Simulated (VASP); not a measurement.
Data:

```
CELL_PARAMETERS angstrom
      2.53233    -2.50957    -0.00498
      2.53233     2.50957    -0.00498
     -1.90182     0.00000     5.24858
ATOMIC_POSITIONS crystal
  Na 0.32473 0.32473 0.69005
  Na 0.67527 0.67527 0.30995
  C  0.00000 0.00000 0.00000
  N  0.15550 0.15550 0.22745
  N  0.84450 0.84450 0.77255
```

Computed with HSE06 screened hybrid, VASP's PBE PAW potentials (set 64) (plane waves; VASP). Settings: 500 eV cut-off, 6×6×4 Γ-centred mesh, Gaussian smearing of 0.050 eV, potentials Na_pv C N.

Q: Give the force on each atom (eV/Å).

A: 
| atom | Fx | Fy | Fz |
|---|---|---|---|
| Na1 | 0.011 | 0.000 | -0.026 |
| Na2 | -0.011 | 0.000 | 0.026 |
| C3 | 0.000 | 0.000 | 0.000 |
| N4 | -0.294 | 0.000 | -0.934 |
| N5 | 0.294 | 0.000 | 0.934 |

Q: Give the stress tensor in GPa (positive for a compressed cell).

A: 
```
-1.19   0.00  -1.75
 0.00  -0.72   0.00
-1.75   0.00  -6.21
```
The pressure is its mean diagonal, -2.71 GPa.

The structure comes from a computed database's Na2CN2 entry (C2/m); how it stands against other phases isn't given here. It was relaxed first. The cell's shape comes from a PBE relaxation.
